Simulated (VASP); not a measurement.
All values below come from LDA (Ceperley-Alder, Perdew-Zunger), VASP's LDA PAW potentials (set 64) (plane waves; VASP).

Input for VASP

**INCAR**
```
ALGO=Normal   ! blocked Davidson
LEPSILON=.TRUE.
PREC=Accurate
ENCUT=400   ! plane-wave cut-off (eV)
LMAXMIX=4   ! l cut-off of mixed one-centre charges
SIGMA=0.01
EDIFF=1E-8   ! SCF stop (eV)
LASPH=.TRUE.   ! aspherical one-centre terms
LWAVE=.FALSE.
SYSTEM=CsBr
NELM=100   ! most electronic steps
ISMEAR=0
LREAL=.FALSE.   ! projection in real space or not
LCHARG=.FALSE.
```

File POSCAR:
```
CsBr
1
    4.1455370520     0.0000000000     0.0000000000
    0.0000000000     4.1455370520     0.0000000000
    0.0000000000     0.0000000000     4.1455370520
Cs Br
1 1
Direct
  0.0000000000   0.0000000000   0.0000000000
  0.5000000000   0.5000000000   0.5000000000
```

KPOINTS:
```
Automatic mesh
0
Gamma
 7 7 7
```

POTCAR, in this order: Cs_sv Br (LDA.64 set). Program: vasp_std.

Task: What will the output report for the number of irreducible k-points (NKPTS), largest plane-wave count, number of space-group operations, FFT grid (NGX, NGY, NGZ)?

Result: 
- number of irreducible k-points (NKPTS): 20
- largest plane-wave count: 1309
- number of space-group operations: 48
- FFT grid (NGX, NGY, NGZ): 28 × 28 × 28

The compound is CsBr in the CsCl type structure. It was relaxed first, which changed the volume by -10 %.
